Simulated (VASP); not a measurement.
# Hg2Ge (antifluorite type (invented)) (Fm-3m) in VASP: a series of runs

Hg2Ge (antifluorite type (invented)) is run at these levels: LDA; tasks: single point, relaxation of cell and atoms.

Program: VASP 6.6.1. These are calculated values, not measurements. Logs are shortened: lines on timing, memory, paths and dates and some standing lists are left out, and cuts for length are marked.

## Step 1: The cell of the first run

Symmetry: Fm-3m, No. 225, cubic system. The conventional cell has a = 6.489 Å, b = 6.489 Å, c = 6.489 Å, α = 90.00°, β = 90.00°, γ = 90.00°. Within 3.7 Å of Ge (site symmetry m-3m) lie 8 Hg at 2.81 Å. Within 3.7 Å of Hg (site symmetry -43m) lie 4 Ge at 2.81 Å and 6 Hg at 3.24 Å.

## Step 2: Single point, LDA

Contents of INCAR:

```
SYSTEM = Hg2Ge
PREC = Accurate
ENCUT = 520
EDIFF = 1E-6
ISMEAR = 0
SIGMA = 0.1
LREAL = .FALSE.
LASPH = .TRUE.
NELM = 60
ALGO = Fast
ISIF = 2
LWAVE = .FALSE.
LCHARG = .FALSE.
NBANDS = 26
```

Contents of KPOINTS:

```
regular mesh
0
G
  12 12 12
  0 0 0
```

Contents of POSCAR:

```
Hg2Ge
1.0
    0.0000000000      3.2445606616      3.2445606616
    3.2445606616      0.0000000000      3.2445606616
    3.2445606616      3.2445606616      0.0000000000
Ge Hg
1 2
Direct
    0.0000000000      0.0000000000      0.0000000000
    0.2500000000      0.2500000000      0.2500000000
    0.7500000000      0.7500000000      0.7500000000
```

Potentials or basis: VASP PAW LDA potentials, release 64 (Ge_d, Hg).

Run with:

```
> cat potpaw_LDA.64/Ge_d/POTCAR potpaw_LDA.64/Hg/POTCAR > POTCAR
> mpirun -np 1 vasp_std > vasp.out
```

OUTCAR:

```text
SYSTEM = Hg2Ge
   PREC = Accurate
   ENCUT = 520
   EDIFF = 1E-6
   ISMEAR = 0
   LREAL = .FALSE.
   LASPH = .TRUE.
   NELM = 60
   ISIF = 2

 ion  position               nearest neighbor table
   1  0.000  0.000  0.000-   2 2.81   3 2.81   3 2.81   3 2.81   3 2.81   2 2.81   2 2.81   2 2.81

   2  0.250  0.250  0.250-   1 2.81   1 2.81   1 2.81   1 2.81   3 3.24   3 3.24   3 3.24   3 3.24
                             3 3.24   3 3.24
   3  0.750  0.750  0.750-   1 2.81   1 2.81   1 2.81   1 2.81   2 3.24   2 3.24   2 3.24   2 3.24
                             2 3.24   2 3.24

  LATTYP: Found a face centered cubic cell.
 ALAT       =     6.4891213232

  Lattice vectors:

 A1 = (   0.0000000000,   3.2445606616,   3.2445606616)
 A2 = (   3.2445606616,   0.0000000000,   3.2445606616)
 A3 = (   3.2445606616,   3.2445606616,   0.0000000000)

Analysis of symmetry for initial positions (statically):
=====================================================================
 Subroutine PRICEL returns:
 Original cell was already a primitive cell.

 Routine SETGRP: Setting up the symmetry group for a
 face centered cubic supercell.

 Subroutine GETGRP returns: Found 48 space group operations
 (whereof 48 operations were pure point group operations)
 out of a pool of 48 trial point group operations.

The static configuration has the point symmetry O_h .

Analysis of symmetry for dynamics (positions and initial velocities):
=====================================================================
 Subroutine PRICEL returns:
 Original cell was already a primitive cell.

 Routine SETGRP: Setting up the symmetry group for a
 face centered cubic supercell.

 Subroutine GETGRP returns: Found 48 space group operations
 (whereof 48 operations were pure point group operations)
 out of a pool of 48 trial point group operations.

The dynamic configuration has the point symmetry O_h .

 Subroutine INISYM returns: Found 48 space group operations
 (whereof 48 operations are pure point group operations),
 and found     1 'primitive' translations

----------------------------------------------------------------------------------------

                                     Primitive cell

  volume of cell :      68.3121

  direct lattice vectors                    reciprocal lattice vectors
     0.000000000  3.244560662  3.244560662    -0.154104069  0.154104069  0.154104069
     3.244560662  0.000000000  3.244560662     0.154104069 -0.154104069  0.154104069
     3.244560662  3.244560662  0.000000000     0.154104069  0.154104069 -0.154104069

  length of vectors
     4.588501692  4.588501692  4.588501692     0.266916077  0.266916077  0.266916077

  position of ions in fractional coordinates (direct lattice)
     0.000000000  0.000000000  0.000000000
     0.250000000  0.250000000  0.250000000
     0.750000000  0.750000000  0.750000000

  ion indices of the primitive-cell ions
   primitive index   ion index
                 1           1
                 2           2
                 3           3

----------------------------------------------------------------------------------------

 KPOINTS: regular mesh

Automatic generation of k-mesh.
 Grid dimensions read from file:
 generate k-points for:   12   12   12

 Generating k-lattice:

  Cartesian coordinates                     Fractional coordinates (reciprocal lattice)
    -0.012842006  0.012842006  0.012842006     0.083333333  0.000000000  0.000000000
     0.012842006 -0.012842006  0.012842006     0.000000000  0.083333333  0.000000000
     0.012842006  0.012842006 -0.012842006     0.000000000  0.000000000  0.083333333

  Length of vectors
     0.022243006  0.022243006  0.022243006

  Shift w.r.t. Gamma in fractional coordinates (k-lattice)
     0.000000000  0.000000000  0.000000000

 Subroutine IBZKPT returns following result:
 ===========================================

 Found     72 irreducible k-points:

 Following reciprocal coordinates:
            Coordinates               Weight
  0.000000  0.000000  0.000000      1.000000
  0.083333  0.000000  0.000000      8.000000
  0.166667  0.000000  0.000000      8.000000
  0.250000  0.000000  0.000000      8.000000
  0.333333  0.000000  0.000000      8.000000
  0.416667  0.000000  0.000000      8.000000
[... 16 lines left out ...]
  0.500000  0.166667  0.000000     24.000000
 -0.416667  0.166667  0.000000     24.000000
 [... further k-points ...]
   k-points           NKPTS =     72   k-points in BZ     NKDIM =     72   number of bands    NBANDS=     26
   number of dos      NEDOS =    301   number of ions     NIONS =      3
   total plane-waves  NPLWV =  46656
   dimension x,y,z NGX =    36 NGY =   36 NGZ =   36
   dimension x,y,z NGXF=    72 NGYF=   72 NGZF=   72
   ions per type =               1   2
   NGX,Y,Z   is equivalent  to a cutoff of  13.04, 13.04, 13.04 a.u.
   NGXF,Y,Z  is equivalent  to a cutoff of  26.09, 26.09, 26.09 a.u.
 SYSTEM =  Hg2Ge
   PREC   = accura    normal or accurate (medium, high low for compatibility)
   ISTART =      0    job   : 0-new  1-cont  2-samecut
   ICHARG =      2    charge: 1-file 2-atom 10-const
   ISPIN  =      1    spin polarized calculation?
   LNONCOLLINEAR =      F non collinear calculations
   LSORBIT =      F    spin-orbit coupling
   LASPH  =      T    aspherical Exc in radial PAW
   ENCUT  =  520.0 eV  38.22 Ry    6.18 a.u.   8.53  8.53  8.53*2*pi/ulx,y,z
   NELM   =     60;   NELMIN=  2; NELMDL= -5     # of ELM steps
   EDIFF  = 0.1E-05   stopping-criterion for ELM
   LREAL  =      F    real-space projection
   EDIFFG = 0.1E-04   stopping-criterion for IOM
   NSW    =      0    number of steps for IOM
   IBRION =     -1    ionic relax: 0-MD 1-quasi-New 2-CG
   NFREE  =      0    steps in history (QN), initial steepest desc. (CG)
   ISIF   =      2    stress and relaxation
   ISYM   =      2    0-nonsym 1-usesym 2-fastsym
   POTIM  = 0.5000    time-step for ionic-motion
   TEBEG  =    0.0;   TEEND  =   0.0 temperature during run
   PSTRESS=    0.0 pullay stress
   NELECT =      38.0000    total number of electrons
   NUPDOWN=      -1.0000    fix difference up-down
   EMIN   =  10.00;   EMAX   =-10.00  energy-range for DOS
   EFERMI =   0.00;   METHOD = LEGACY
   ISMEAR =     0;   SIGMA  =   0.10  broadening in eV -4-tet -1-fermi 0-gaus
   EFERMI_NEDOS =   21; number of points for ismear=-14 and -15
   IALGO  =     68    algorithm
   IMIX   =      4    mixing-type and parameters
     AMIX     =   0.40;   BMIX     =  1.00
     AMIX_MAG =   1.60;   BMIX_MAG =  1.00
  volume/ion in A,a.u.               =      22.77       153.66
  Fermi-wavevector in a.u.,A,eV,Ry     =   1.346388  2.544304 24.664095  1.812760
  Thomas-Fermi vector in A             =   2.474224
   LORBIT       =      0    0 simple, 1 ext, 2 COOP (PROOUT), +10 PAW based schemes
   GGA     = CA    functional components
   LHFCALC =     F    Hartree Fock is set to
   AEXX    =    0.0000 exact exchange contribution
   IVDW    =     0    specifies the selected vdW correction
   LEPSILON=     F    determine dielectric tensor
   LRPA    =     F    only Hartree local field effects (RPA)
 non-spin polarized calculation
 RMM-DIIS sequential band-by-band and
 Gauss-broadening in eV      SIGMA  =   0.10
  energy-cutoff  :      520.00
  volume of cell :       68.31
 maximum number of plane-waves:      1868
 NGX is ok and might be reduce to    36
   NGX = 17   NGY = 17   NGZ = 17

 number of electron      38.0000008 magnetization

 Free energy of the ion-electron system (eV)
  ---------------------------------------------------
  ext. energy  EPLUGINS =         0.00000000
  ---------------------------------------------------
  free energy    TOTEN  =        -6.62591638 eV

  energy without entropy =       -6.62119633  energy(sigma->0) =       -6.62355635

 E-fermi :   3.6740     XC(G=0): -10.9646

 val. band max:        3.6576180543   @ k =  -0.4167   0.0833   0.0000
 cond. band min:       3.7223365286   @ k =  -0.4167   0.4167   0.0833
 fundamental gap:      0.0647184743
 Fermi energy:         3.6739643804

 k-point     1 :       0.0000    0.0000    0.0000
  band No.  band energies     occupation
      1     -21.3564      2.00000
      2     -21.3564      2.00000
      3     -21.3564      2.00000
      4     -21.3415      2.00000
      5     -21.3415      2.00000
      6      -7.6828      2.00000
[... 18 lines left out ...]
     25      11.3909      0.00000
     26      11.3910      0.00000

 k-point     2 :       0.0833    0.0000    0.0000
  band No.  band energies     occupation
      1     -21.3564      2.00000
      2     -21.3564      2.00000
      3     -21.3564      2.00000
      4     -21.3415      2.00000
      5     -21.3415      2.00000
      6      -7.6221      2.00000
[... 18 lines left out ...]
     25      11.0926      0.00000
     26      11.1963      0.00000

 k-point     3 :       0.1667    0.0000    0.0000
  band No.  band energies     occupation
      1     -21.3566      2.00000
      2     -21.3563      2.00000
      3     -21.3563      2.00000
      4     -21.3414      2.00000
      5     -21.3414      2.00000
      6      -7.4484      2.00000
[... 18 lines left out ...]
     25      10.9234      0.00000
     26      10.9819      0.00000

 k-point     4 :       0.2500    0.0000    0.0000
  band No.  band energies     occupation
      1     -21.3569      2.00000
      2     -21.3562      2.00000
      3     -21.3562      2.00000
      4     -21.3413      2.00000
      5     -21.3413      2.00000
      6      -7.1893      2.00000
[... 18 lines left out ...]
     25      10.9434      0.00000
     26      10.9434      0.00000
[... 496 lines left out ...]
      1     -21.3574      2.00000
      2     -21.3562      2.00000
      3     -21.3560      2.00000
      4     -21.3413      2.00000
      5     -21.3408      2.00000
      6      -6.6913      2.00000
[... 18 lines left out ...]
     25      11.0594      0.00000
     26      13.1709      0.00000

 k-point    23 :       0.5000    0.1667    0.0000
  band No.  band energies     occupation
      1     -21.3573      2.00000
      2     -21.3563      2.00000
      3     -21.3560      2.00000
      4     -21.3412      2.00000
      5     -21.3408      2.00000
      6      -6.5271      2.00000
[... 18 lines left out ...]
     25      11.1004      0.00000
     26      12.8912      0.00000

 k-point    24 :      -0.4167    0.1667    0.0000
  band No.  band energies     occupation
      1     -21.3572      2.00000
      2     -21.3564      2.00000
      3     -21.3560      2.00000
      4     -21.3411      2.00000
      5     -21.3409      2.00000
      6      -6.5028      2.00000
[... 18 lines left out ...]
     25      10.7405      0.00000
     26      11.7051      0.00000

 [... further k-points ...]
[... 5 lines left out ...]
  --------------------------------------------------------------------------------------
  -------------------------------------------------------------------------------------
  Total        0.2388370      0.2388370      0.2388370     -0.0000000     -0.0000000      0.0000000
  in kB        5.6016319      5.6016319      5.6016319     -0.0000000     -0.0000000      0.0000000
  external PRESSURE =       5.6016319 kB  Pullay stress =       0.0000000 kB

 VOLUME and BASIS-vectors are now :
 -----------------------------------------------------------------------------
  energy-cutoff  :      520.00
  volume of cell :       68.31
      direct lattice vectors                 reciprocal lattice vectors
     0.000000000  3.244560662  3.244560662    -0.154104069  0.154104069  0.154104069
     3.244560662  0.000000000  3.244560662     0.154104069 -0.154104069  0.154104069
     3.244560662  3.244560662  0.000000000     0.154104069  0.154104069 -0.154104069

 POSITION                                       TOTAL-FORCE (eV/Angst)
 -----------------------------------------------------------------------------------
      0.00000      0.00000      0.00000        -0.000000      0.000000      0.000000
      1.62228      1.62228      1.62228         0.000000      0.000000      0.000000
      4.86684      4.86684      4.86684        -0.000000     -0.000000     -0.000000
 -----------------------------------------------------------------------------------
    total drift:                                0.000000      0.000000      0.000000

  FREE ENERGIE OF THE ION-ELECTRON SYSTEM (eV)
  ---------------------------------------------------
  free  energy   TOTEN  =        -6.6259163779 eV

  energy  without entropy=       -6.6211963294  energy(sigma->0) =       -6.62355635
```

It took 74 s on 1 thread of AMD EPYC 9R45 (Zen 5), shared host; peak memory 0.22 GiB.

Results:

```
Free energy            : -6.6259 eV
Pressure               : 0.6 GPa
Band gap on the k mesh : zero (bands 19 and 20 overlap by 3.28 eV)
```

Caveat: spin-orbit coupling is left out, which moves the levels of the heavy elements.

## Step 3: Relaxation of cell and atoms, LDA

This run uses another cell than the first one, of 22.72 Å³/atom.

Contents of INCAR:

```
  PREC = Accurate
  ENCUT = 600
  EDIFF = 1E-6
  ISMEAR = 0
  SIGMA = 0.1
  LREAL = F
  LASPH = T
  NELM = 60
  ALGO = Fast
  ISIF = 3
  LWAVE = F
  LCHARG = F
  IBRION = 2
  NSW = 100
  EDIFFG = -0.005
```

Contents of KPOINTS:

```
regular mesh
0
Gamma
  12 12 12
```

Contents of POSCAR:

```
Hg2Ge
1.0
    0.0000000000      3.2422287348      3.2422287348
    3.2422287348      0.0000000000      3.2422287348
    3.2422287348      3.2422287348      0.0000000000
Ge Hg
1 2
Direct
    0.0000000000      0.0000000000      0.0000000000
    0.2500000000      0.2500000000      0.2500000000
    0.7500000000      0.7500000000      0.7500000000
```

Potentials or basis: VASP PAW LDA potentials, release 64 (Ge_d, Hg).

Run with:

```
> cat potpaw_LDA.64/Ge_d/POTCAR potpaw_LDA.64/Hg/POTCAR > POTCAR
> mpirun -np 1 vasp_std > vasp.out
```

Wall time 5.4 min (1 thread of AMD EPYC 9R45 (Zen 5), shared host); peak memory 0.26 GiB.

The run converged. Its results:

```
Free energy                           : -6.6270 eV
Relaxed volume                        : 22.98 Å³/atom
Relaxed cell                          : a = 4.603 Å, b = 4.603 Å, c = 4.603 Å, α = 60.00°, β = 60.00°, γ = 60.00°
Space group after relaxing (to 0.1 Å) : Fm-3m (No. 225)
Energy gained by relaxing             : 0.5 meV/atom
Ionic steps                           : 6
Pressure after relaxing               : 0.0 GPa
Band gap on the k mesh                : zero (bands 19 and 20 overlap by 3.27 eV)
```

Step by step:
```csv
step,energy change (eV),largest force (eV/Å),pressure (GPa),volume (Å³)
1,0.0000,0.0000,0.73,68.16
2,-0.0014,0.0000,-0.26,69.19
3,-0.0016,0.0000,0.06,68.91
4,-0.0016,0.0000,-0.12,68.96
5,-0.0016,0.0000,0.04,68.92
6,-0.0016,0.0000,-0.01,68.94
```

Final structure:
```
Ge Hg
1.0
     0.00000    3.25451    3.25451
     3.25451    0.00000    3.25451
     3.25451    3.25451    0.00000
Ge Hg
1 2
Cartesian
  3.2545 0.0000 3.2545
  1.6273 1.6273 1.6273
  4.8818 4.8818 4.8818
```

Levels at points of the mesh, in eV from the Fermi level:
```tsv
k point	band 15	band 16	band 17	band 18	band 19	band 20	band 21	band 22	band 23
(0.00, 0.00, 0.00)	-6.28	-6.28	-1.34	1.08	1.37	1.37	1.37	2.16	2.16
(0.50, 0.00, 0.00)	-7.21	-6.55	-6.54	-1.67	0.08	0.08	3.53	3.53	4.07
(0.50, 0.50, 0.00)	-6.49	-6.31	-5.01	-2.41	-2.41	-1.91	1.39	6.39	8.44
```

Caveat: spin-orbit coupling is left out, which moves the levels of the heavy elements.
